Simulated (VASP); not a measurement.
A 63-atom supercell of InP (zinc blende) holds In vacancy in charge state +0. It is relaxed twice with PBE, for total moments of 1 and 3 μB, and each geometry then gets a single HSE06 calculation with its moment held and its atoms fixed. Computed with HSE06 screened hybrid, VASP's PBE PAW potentials (set 64) (plane waves; VASP). Run with PREC = Normal, LREAL = Auto, ISYM = 0, EDIFF = 1E-5, 400 eV cut-off, 1×1×1 Γ-centred mesh, Gaussian smearing of 0.050 eV, potentials In P.

The supercell is sampled at Γ alone, which is coarse: total energies, pressure and levels can be off, energies of defects by several tenths of an eV.

**Question.** Which spin state lies lower, and by how much?

**Answer.** The state with 3 μB lies lower, by 0.21 eV in this cell at Γ alone. A difference this small is within what the coarse sampling can shift, so the order needs a check with a denser mesh or a larger cell.

The cell is a supercell with a defect, built from InP (zinc blende). The cell's shape and the atoms' positions come from PBE relaxations.
